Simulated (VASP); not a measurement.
Consider the following.

```
CELL_PARAMETERS angstrom
      1.75166    -3.09823     0.00000
      1.75166     3.09823     0.00000
      0.00000     0.00000     5.69224
ATOMIC_POSITIONS crystal
  Dy 0.33333 0.66667 0.25000
  Dy 0.68700 0.35367 0.75000
```

All values below come from PBE GGA, VASP's PBE PAW potentials (set 64) (plane waves; VASP). Settings: 400 eV cut-off, 11×11×6 Γ-centred mesh, first-order Methfessel-Paxton smearing of 0.10 eV, potentials Dy_3.

The 4f electrons are frozen in the core of the lanthanide potential, so 4f levels, which can set the real gap, and their magnetism are missing.

Task: Predict the energy per atom (σ→0), pressure, largest force, band gap (on the k-mesh) with the smallest direct gap where there is one.

Result: 
```yaml
band gap (on the k-mesh): none (metal, semimetal or under 0.01 eV)
energy per atom (σ→0): -4.526 eV/atom
pressure: 1.26 GPa
largest_force: 0.074 eV/Å
```

The compound is Dy in the hcp structure. The cell was not relaxed at this level, atoms are displaced from their ideal sites.
